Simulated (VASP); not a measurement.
# YZnC with revPBE: from relaxation to properties, part 2 of 4

What structure does YZnC take at this level, and what are its properties? The cell is invented: it takes the structure of a Materials Project entry for YCoC (space group 123 there), with some of its atoms replaced by other elements, volume scaled by an estimate. It may not be a known or stable phase. Left out of this account: 1 further run (elastic: elastic constants of a metal on too coarse a mesh). The atoms of the start are displaced at random from the sites of a P4/mmm cell.

VASP 6.6.1, plane waves and PAW; the level of theory is named at each step.

Still holding for the runs below: This run has no spin polarisation. Its electron count is odd, so without a moment it is a metal by construction. The k-mesh is coarse for a metal.

So far. Step 2 (Relaxing cell and atoms (revPBE)): It ends with a largest force of 0.003 eV/Å and a pressure of -0.03 GPa.

## Step 3: Second relaxation

Level of this step: revPBE; plane waves and PAW (Y_sv, Zn, C); invented cell (VASP).

The basis stayed that of the start cell while the cell moved. A rerun from the cell reached resets it; the error of the finite cutoff stays.

Input file INCAR:

```
SYSTEM = YZnC
PREC = Accurate
ENCUT = 520
EDIFF = 1E-06
NELM = 100
ISMEAR = -1
SIGMA = 0.05
LREAL = .FALSE.
ALGO = Normal
GGA = RE
NBANDS = 19
LORBIT = 11
LWAVE = .FALSE.
LCHARG = .FALSE.
IBRION = 2
NSW = 60
ISIF = 3
EDIFFG = -0.01
```

Input file POSCAR:

```
YZnC
1.0
    3.5981806900      0.0000000000      0.0000000000
    0.0000000000      3.5981806900      0.0000000000
    0.0000000000      0.0000000000      3.9575466600
Y Zn C
1 1 1
Direct
    0.5000000000      0.5000000000      0.0000000000
    0.0000000000      0.0000000000      0.5000000000
    0.0000000000      0.0000000000      0.0000000000
```

Input file KPOINTS:

```
Automatic mesh
0
Gamma
5 5 5
0 0 0
```

The projector-augmented-wave data sets are Y_sv, Zn and C (PBE family, release 64).

The cell reached was symmetrised within 0.01 Å before this step, which raises the operations from 1 to 16, which the run then keeps.

The run is started by

```console
$ mpirun -np 1 vasp_std
```

Output:

```text
[banner, memory and clock lines left out]
running    1 mpi-ranks, on    1 nodes
 distrk:  each k-point on    1 cores,    1 groups
 distr:  one band on    1 cores,    1 groups

 POSCAR found type information on POSCAR Y ZnC
 POSCAR found :  3 types and       3 ions
 [... a notice as in an earlier step ...]

 LDA part: xc-table for (Slater+PW92), standard interpolation
 POSCAR, INCAR and KPOINTS ok, starting setup
 FFT: planning ... GRIDC
 FFT: planning ... GRID_SOFT
 FFT: planning ... GRID
 WAVECAR not read
 entering main loop
       N       E                     dE             d eps       ncg     rms          rms(c)
DAV:   1     0.149577987220E+03    0.14958E+03   -0.13696E+04   684   0.164E+03
DAV:   2    -0.567728051719E+01   -0.15526E+03   -0.14894E+03   720   0.350E+02
DAV:   3    -0.194810049508E+02   -0.13804E+02   -0.13628E+02   997   0.882E+01
DAV:   4    -0.200135096383E+02   -0.53250E+00   -0.52960E+00   985   0.134E+01
DAV:   5    -0.200224795449E+02   -0.89699E-02   -0.89677E-02   922   0.155E+00    0.290E+01
DAV:   6    -0.160164966303E+02    0.40060E+01   -0.21934E+01  1019   0.645E+01    0.264E+01
DAV:   7    -0.160399912020E+02   -0.23495E-01   -0.21639E+00   842   0.123E+01    0.178E+01
DAV:   8    -0.160739304976E+02   -0.33939E-01   -0.91687E-01   763   0.450E+00    0.380E+00
DAV:   9    -0.160067479644E+02    0.67183E-01   -0.34618E-01   904   0.268E+00    0.633E-01
DAV:  10    -0.160072742765E+02   -0.52631E-03   -0.14935E-02   769   0.851E-01    0.295E-01
DAV:  11    -0.160072981054E+02   -0.23829E-04   -0.26128E-03   962   0.449E-01    0.796E-02
DAV:  12    -0.160072262589E+02    0.71846E-04   -0.77565E-04   986   0.188E-01    0.422E-02
DAV:  13    -0.160072148651E+02    0.11394E-04   -0.78154E-05   977   0.641E-02    0.177E-02
DAV:  14    -0.160072169010E+02   -0.20358E-05   -0.58588E-06   808   0.223E-02    0.275E-03
DAV:  15    -0.160072169482E+02   -0.47210E-07   -0.24313E-07   426   0.564E-03
   1 F= -.16007217E+02 E0= -.15998691E+02  d E =-.160072E+02
 curvature:   0.00 expect dE= 0.000E+00 dE for cont linesearch  0.000E+00
 trial: gam= 0.00000 g(F)=  0.000E+00 g(S)=  0.102E-05 ort = 0.000E+00 (trialstep = 0.100E+01)
 search vector abs. value=  0.102E-05
 reached required accuracy - stopping structural energy minimisation
```

Elapsed: 31 s, on 1 MPI rank of AMD EPYC 7R43, shared host; peak memory 0.15 GiB.

From OUTCAR (step 3):

```text
  LATTYP: Found a simple tetragonal cell.
 ALAT       =     3.5981806900
 C/A-ratio  =     1.0998743534

 Subroutine GETGRP returns: Found 16 space group operations
 (whereof 16 operations were pure point group operations)

The static configuration has the point symmetry D_4h.

 Found     18 irreducible k-points:

   k-points           NKPTS =     18   k-points in BZ     NKDIM =     18   number of bands    NBANDS=     19

   dimension x,y,z NGX =    28 NGY =   28 NGZ =   30
   dimension x,y,z NGXF=    56 NGYF=   56 NGZF=   60

   ENCUT  =  520.0 eV  38.22 Ry    6.18 a.u.   6.69  6.69  7.36*2*pi/ulx,y,z

   NELECT =      27.0000    total number of electrons

 E-fermi :   3.4847

 k-point     1 :       0.0000    0.0000    0.0000
  band No.  band energies     occupation
    ...
     10      -3.5932      2.00000
     11       0.9508      2.00000
     12       1.3282      2.00000
     13       3.2138      1.99116
     14       3.2138      1.99116
     15       4.0944      0.00001
     16       7.8880      0.00000
     17       7.8880      0.00000
     18       8.0014      0.00000
     19       8.8993      0.00000

 k-point     2 :       0.2000    0.0000    0.0000
  band No.  band energies     occupation
    ...
     10      -3.4913      2.00000
     11       0.8397      2.00000
     12       1.1386      2.00000
     13       2.0023      2.00000
     14       2.3968      2.00000
     15       5.5425      0.00000
     16       7.5256      0.00000
     17       7.8933      0.00000
     18       7.9750      0.00000
     19       9.4802      0.00000

  Total        0.0005868      0.0005868     -0.0079340      0.0000000      0.0000000      0.0000000
  in kB        0.0183497      0.0183497     -0.2480908      0.0000000      0.0000000      0.0000000
  external PRESSURE =      -0.0704638 kB  Pullay stress =       0.0000000 kB

  energy-cutoff  :      520.00
  volume of cell :       51.24
      direct lattice vectors                 reciprocal lattice vectors
     3.598180690  0.000000000  0.000000000     0.277918228  0.000000000  0.000000000
     0.000000000  3.598180690  0.000000000     0.000000000  0.277918228  0.000000000
     0.000000000  0.000000000  3.957546660     0.000000000  0.000000000  0.252681797

 POSITION                                       TOTAL-FORCE (eV/Angst)
 -----------------------------------------------------------------------------------
      1.79909      1.79909      0.00000         0.000000      0.000000      0.000000
      0.00000      0.00000      1.97877         0.000000      0.000000      0.000000
      0.00000      0.00000      0.00000         0.000000      0.000000      0.000000
 -----------------------------------------------------------------------------------
    total drift:                                0.000000      0.000000      0.000000

  FREE ENERGIE OF THE ION-ELECTRON SYSTEM (eV)
  ---------------------------------------------------
  free  energy   TOTEN  =       -16.0072169482 eV

  energy  without entropy=      -15.9901656613  energy(sigma->0) =      -15.99869130

 total charge
# of ion       s       p       d       f       tot
--------------------------------------------------
    1        2.182   6.423   0.988   0.049   9.642
    2        0.601   0.568   9.718   0.000  10.887
    3        0.867   1.445   0.000   0.000   2.312
--------------------------------------------------
tot          3.650   8.436  10.706   0.049  22.841

[... 1 part as in an earlier step ...]

[... 7 further parts left out ...]
```

The run keeps the 16 symmetry operations of its start, so it cannot find a distortion of lower symmetry.

Little changed from the start: no atom moved by 0.005 Å and no cell edge by 0.1 %.

Numbers from this step:

```yaml
irreducible_k_points: 18
symmetry_operations: 16
pressure: -0.007046 GPa
scf_cycles_over_all_ionic_steps: 15
```

It ends with forces that vanish by symmetry and a pressure of -0.01 GPa. The volume moved by under 0.01 %: the run met its threshold at the first step.

## Step 4: Density, ELF and potential (revPBE)

A single point on the relaxed cell gives a clean self-consistent state, with density, ELF and potential written out.

INCAR: that of step 3 with these lines changed.

```diff
@@ -13,6 +13,5 @@
 LWAVE = .FALSE.
-LCHARG = .FALSE.
-IBRION = 2
-NSW = 60
-ISIF = 3
-EDIFFG = -0.01
+LCHARG = .TRUE.
+ISIF = 2
+LELF = .TRUE.
+LVHAR = .TRUE.
```

POSCAR is that of step 3.

KPOINTS is that of step 3.

The run is started by

```console
$ mpirun -np 1 vasp_std
```

Output:

```text
[... set-up lines as in an earlier step ...]
 entering main loop
       N       E                     dE             d eps       ncg     rms          rms(c)
[... 15 cycles as in an earlier step ...]
   1 F= -.16007217E+02 E0= -.15998691E+02  d E =-.170513E-01
```

Elapsed: 33 s, on 1 MPI rank; peak memory 0.15 GiB.

Parts of OUTCAR (step 4):

```text
The static configuration has the point symmetry D_4h.

 Found     18 irreducible k-points:

   NELECT =      27.0000    total number of electrons

 E-fermi :   3.4847

[... 20 parts as in an earlier step ...]
```

This step gave:

| Quantity | Value |
| --- | --- |
| SCF cycles | 15 |

Valence electrons inside each PAW sphere by angular momentum. Sphere charges, by row:

```csv
atom,s (e),p (e),d (e),f (e),tot (e)
Y1,2.182,6.423,0.988,0.049,9.642
Zn2,0.601,0.568,9.718,0,10.89
C3,0.867,1.445,0,0,2.312
```

Valence density in the ac plane at fractional y = 0.000, with atoms of Zn and C within 0.2 Å of it. It is the smooth field of the valence electrons, not physical close to the nuclei.

Ten steps, logarithmic in the rise over the least value, from '0' (0 e/Å³) to '9' (17 e/Å³), each cell a mean:
```
44431000012344
44321000001234
33211000001223
32210000001123
54310000001234
87521000001357
99731000001479
99731000001479
88621000001368
55310000001235
33210000001123
33211000001223
44321000001234
44421000012344
44431100012344
```
Columns run along a (3.6 Å), rows up along c (4.0 Å). Atoms in or near the plane, at fractional coordinates: Zn at (0.00, 0.50), C at (0.00, 0.00).

Electrostatic potential energy in the ac plane at fractional y = 0.000, with atoms of Zn and C within 0.2 Å of it. With pseudopotentials it is smooth inside the atoms' cores, unlike the true potential.

Ten even steps from '_' (-41 eV) to '@' (3 eV), each cell a mean:
```
::__--%%@@@@@@@@@@@@@@%%::__
..--##@@@@@@@@@@@@@@@@%%**::
**##%%@@@@@@@@@@@@@@@@@@%%##
####%%@@@@@@@@@@@@@@@@@@%%##
****##%%@@@@@@@@@@@@@@%%##**
####**##@@@@@@@@@@@@%%##**##
########%%@@@@@@@@@@%%**####
######**%%@@@@@@@@@@%%**####
####**##%%@@@@@@@@@@%%######
****##%%@@@@@@@@@@@@@@%%##**
####%%@@@@@@@@@@@@@@@@@@%%##
##%%%%@@@@@@@@@@@@@@@@@@%%%%
::==##@@@@@@@@@@@@@@@@@@##==
..__==%%@@@@@@@@@@@@@@%%--__
##..::%%@@@@@@@@@@@@@@##..::
```
Columns run along a (3.6 Å; values clipped at the 3rd and 97th percentile), rows up along c (4.0 Å). Atoms in or near the plane, at fractional coordinates: Zn at (0.00, 0.50), C at (0.00, 0.00).

ELF in the ac plane at fractional y = 0.000, with atoms of Zn and C within 0.2 Å of it. It is the smooth field of the valence electrons, not physical close to the nuclei.

Ten even steps from '_' (0.01) to '@' (0.82), each cell a mean:
```
::++@@@@%%++::..--**@@@@%%==
##%%@@@@##==::..::++%%@@@@##
%%%%%%##**==::..::==**##%%%%
==========--::::::--========
::::::::----::::------::::::
____..::::----------::::..__
______::::--------::::::____
______::::--------::::::____
____..::::----------::::..__
..::::::::--::::----::::::::
====----==--::::::--==----==
######**++--::..::==++**####
##%%@@%%##==::..::++##@@@@%%
--**@@@@%%++::..::**%%@@%%++
__--%%@@%%++::..--**@@@@%%::
```
Columns run along a (3.6 Å), rows up along c (4.0 Å). Atoms in or near the plane, at fractional coordinates: Zn at (0.00, 0.50), C at (0.00, 0.00).

In this run the pressure is -0.01 GPa, small enough to go on.

## Step 5: Band structure (revPBE)

The mesh alone shows little of the dispersion and can miss band extrema, so KPOINTS_OPT adds a path through the symmetry points after the self-consistent cycle.

Input file INCAR:

```
SYSTEM = YZnC
PREC = Accurate
ENCUT = 520
EDIFF = 1E-06
NELM = 100
ISMEAR = -1
SIGMA = 0.05
LREAL = .FALSE.
ALGO = Normal
GGA = RE
NBANDS = 26
LORBIT = 11
LWAVE = .FALSE.
LCHARG = .FALSE.
```

POSCAR is that of step 4.

KPOINTS is that of step 4.

Input file KPOINTS_OPT:

```
Line mode
16
Line-mode
Reciprocal
  0.00000000   0.00000000   0.00000000 GAMMA
  0.00000000   0.50000000   0.00000000 X

  0.00000000   0.50000000   0.00000000 X
  0.50000000   0.50000000   0.00000000 M

  0.50000000   0.50000000   0.00000000 M
  0.00000000   0.00000000   0.00000000 GAMMA

  0.00000000   0.00000000   0.00000000 GAMMA
  0.00000000   0.00000000   0.50000000 Z

  0.00000000   0.00000000   0.50000000 Z
  0.00000000   0.50000000   0.50000000 R

  0.00000000   0.50000000   0.50000000 R
  0.50000000   0.50000000   0.50000000 A

  0.50000000   0.50000000   0.50000000 A
  0.00000000   0.00000000   0.50000000 Z

  0.00000000   0.50000000   0.00000000 X
  0.00000000   0.50000000   0.50000000 R

  0.50000000   0.50000000   0.00000000 M
  0.50000000   0.50000000   0.50000000 A
```

The run is started by

```console
$ mpirun -np 1 vasp_std
```

Output:

```text
[... set-up lines as in an earlier step ...]
 entering main loop
       N       E                     dE             d eps       ncg     rms          rms(c)
DAV:   1     0.153614845599E+03    0.15361E+03   -0.12581E+04   936   0.120E+03
DAV:   2    -0.526935763122E+01   -0.15888E+03   -0.14856E+03   960   0.292E+02
DAV:   3    -0.195130600195E+02   -0.14244E+02   -0.13882E+02  1350   0.741E+01
DAV:   4    -0.200080647355E+02   -0.49500E+00   -0.49145E+00  1082   0.113E+01
DAV:   5    -0.200221210594E+02   -0.14056E-01   -0.14025E-01  1132   0.170E+00    0.290E+01
DAV:   6    -0.160963773399E+02    0.39257E+01   -0.11360E+01  1248   0.471E+01    0.251E+01
DAV:   7    -0.160387646257E+02    0.57613E-01   -0.15856E+00  1144   0.918E+00    0.181E+01
DAV:   8    -0.160370316730E+02    0.17330E-02   -0.43678E-01  1050   0.367E+00    0.730E+00
DAV:   9    -0.160076004345E+02    0.29431E-01   -0.63279E-02  1008   0.137E+00    0.557E-01
DAV:  10    -0.160071788696E+02    0.42156E-03   -0.42456E-03  1124   0.394E-01    0.233E-01
DAV:  11    -0.160072267006E+02   -0.47831E-04   -0.59290E-04  1138   0.218E-01    0.423E-02
DAV:  12    -0.160072141665E+02    0.12534E-04   -0.38660E-05  1070   0.541E-02    0.129E-02
DAV:  13    -0.160072165812E+02   -0.24147E-05   -0.91276E-06  1148   0.195E-02    0.139E-02
DAV:  14    -0.160072168377E+02   -0.25647E-06   -0.13201E-06   704   0.843E-03
   1 F= -.16007217E+02 E0= -.15998690E+02  d E =-.170537E-01
 Start KPOINTS_OPT (optional k-point list driver)
k-point batch [1-18\144]
       N       E                     dE             ncg
DAV:   1    -0.112179534868E+04   -0.84645E+04      936
DAV:   2    -0.389394522284E+04   -0.27721E+04      980
DAV:   3    -0.413247533358E+04   -0.23853E+03     1300
DAV:   4    -0.414365341573E+04   -0.11178E+02     1156
DAV:   5    -0.414381540190E+04   -0.16199E+00     1132
DAV:   6    -0.414381774113E+04   -0.23392E-02     1060
DAV:   7    -0.414381778838E+04   -0.47246E-04     1120
DAV:   8    -0.414381778948E+04   -0.10989E-05      878
DAV:   9    -0.414381778952E+04   -0.40538E-07      680
[...]
k-point batch [127-144\144]
       N       E                     dE             ncg
DAV:   1    -0.113823298919E+04   -0.19803E+05      936
DAV:   2    -0.388990201736E+04   -0.27517E+04     1058
DAV:   3    -0.411777626589E+04   -0.22787E+03     1428
DAV:   4    -0.412251897718E+04   -0.47427E+01     1148
DAV:   5    -0.412261936691E+04   -0.10039E+00     1074
DAV:   6    -0.412262149744E+04   -0.21305E-02     1114
DAV:   7    -0.412262155632E+04   -0.58883E-04     1146
DAV:   8    -0.412262155791E+04   -0.15929E-05      952
DAV:   9    -0.412262155797E+04   -0.61234E-07      864
```

Wall time 2.7 min (1 MPI rank); peak memory 0.16 GiB.

Parts of OUTCAR (step 5):

```text
   k-points           NKPTS =     18   k-points in BZ     NKDIM =     18   number of bands    NBANDS=     26

   NELECT =      27.0000    total number of electrons

 E-fermi :   3.4848

 k-point     1 :       0.0000    0.0000    0.0000
  band No.  band energies     occupation
    ...
     10      -3.5933      2.00000
     11       0.9511      2.00000
     12       1.3283      2.00000
     13       3.2141      1.99113
     14       3.2141      1.99113
     15       4.0943      0.00001
     16       7.8878      0.00000
     17       7.8878      0.00000
     18       8.0013      0.00000
     19       8.8993      0.00000
    ...

  Total        0.0085064      0.0085064      0.0015033      0.0000000     -0.0000000      0.0000000
  in kB        0.2659883      0.2659883      0.0470083      0.0000000     -0.0000000      0.0000000
  external PRESSURE =       0.1929950 kB  Pullay stress =       0.0000000 kB

  FREE ENERGIE OF THE ION-ELECTRON SYSTEM (eV)
  ---------------------------------------------------
  free  energy   TOTEN  =       -16.0072168377 eV

  energy  without entropy=      -15.9901631770  energy(sigma->0) =      -15.99869001

[... 9 parts as in an earlier step ...]

[... 8 further parts left out ...]
```

Numbers from this step:

```
SCF cycles : 14
bands      : 26
pressure   : 0.01930 GPa
```

Electronic bands along the path, in eV, zero at the Fermi level; # counts the bands kept:

```csv
point,#6,#7,#8,#9,#10,#11,#12,#13
Γ,-2.53,-2.16,-0.27,-0.27,0.61,4.40,4.40,4.52
0.53 of the way,-2.91,-2.71,-1.46,-1.38,2.60,3.37,4.45,4.54
X,-4.37,-2.86,-2.12,-0.43,1.01,4.65,4.67,5.29
0.47 of the way,-3.51,-2.51,-2.16,0.11,1.78,3.52,3.75,5.57
M,-2.14,-2.14,-1.98,0.80,2.66,2.66,3.41,3.97
0.53 of the way,-3.05,-2.60,-1.71,-0.95,3.49,3.53,3.79,4.71
Γ,-2.53,-2.16,-0.27,-0.27,0.61,4.40,4.40,4.52
0.53 of the way,-5.12,0.15,0.15,0.77,1.00,3.06,3.06,4.55
Z,-5.82,0.66,0.66,0.91,2.15,2.15,3.92,4.55
0.47 of the way,-5.61,-1.26,-0.47,0.77,2.67,2.69,4.10,4.85
R,-5.24,-2.62,-1.32,-0.49,3.66,4.04,5.02,5.69
0.47 of the way,-4.76,-1.78,-0.93,-0.86,1.34,3.97,5.23,5.94
A,-3.58,-1.29,-1.29,-0.45,-0.45,4.59,5.29,6.53
0.47 of the way,-5.13,-1.76,-0.54,-0.11,1.53,3.97,4.61,5.07
Z,-5.82,0.66,0.66,0.91,2.15,2.15,3.92,4.55
jump to X,-4.37,-2.86,-2.12,-0.43,1.01,4.65,4.67,5.29
0.47 of the way,-4.37,-3.71,-1.78,-0.25,3.30,4.15,4.77,5.33
R,-5.24,-2.62,-1.32,-0.49,3.66,4.04,5.02,5.69
jump to M,-2.14,-2.14,-1.98,0.80,2.66,2.66,3.41,3.97
0.53 of the way,-3.10,-1.80,-1.80,0.64,0.64,2.08,6.08,6.50
A,-3.58,-1.29,-1.29,-0.45,-0.45,4.59,5.29,6.53
```

Of the projections kept (Y, Zn, C), the largest for each band there; the rest of the weight can lie on other orbitals:

```csv
point,#6,#7,#8,#9,#10,#11,#12,#13
Γ,C 0.51,Zn 0.41,C 0.61,C 0.61,Y 0.95,Y 0.97,Y 0.97,Y 0.99
X,Y 0.48,C 0.46,Y 0.47,Y 0.78,Zn 0.64,Y 0.79,Y 1.00,Y 0.88
M,Y 0.47,Y 0.47,C 0.58,Y 0.89,Y 0.93,Y 0.93,Zn 0.80,C 0.52
Γ,C 0.51,Zn 0.41,C 0.61,C 0.61,Y 0.95,Y 0.97,Y 0.97,Y 0.99
Z,Zn 0.74,C 0.65,C 0.65,Y 1.00,Y 0.81,Y 0.81,C 0.45,Y 0.95
R,Zn 0.76,Y 0.45,Y 0.45,Y 0.57,Y 0.95,Y 0.53,Y 0.96,Y 0.89
```

There is no gap at this level.

Of the bands kept, 4 cross the Fermi level on this path.

(Part 2 of 4 ends here.)

[Lines on the potential files, build, host, timing and source positions are cut from VASP's logs without a mark.]

[Logs are printed without paths, hosts, clocks, repeated set-up lines and the standing remarks that a program may print on its own settings, such as how far it seeks lower states.]

[Hosts, paths, dates, database ids (printed as entryN), source tags and the programs' standing remarks are cut or masked in the printed files.]

[A measured line is paired with the nearest computed mode of its activity, which favours agreement.]

[In band tables of VASP the shares of atoms and orbitals are scaled to a sum of 1 inside the atoms' spheres.]
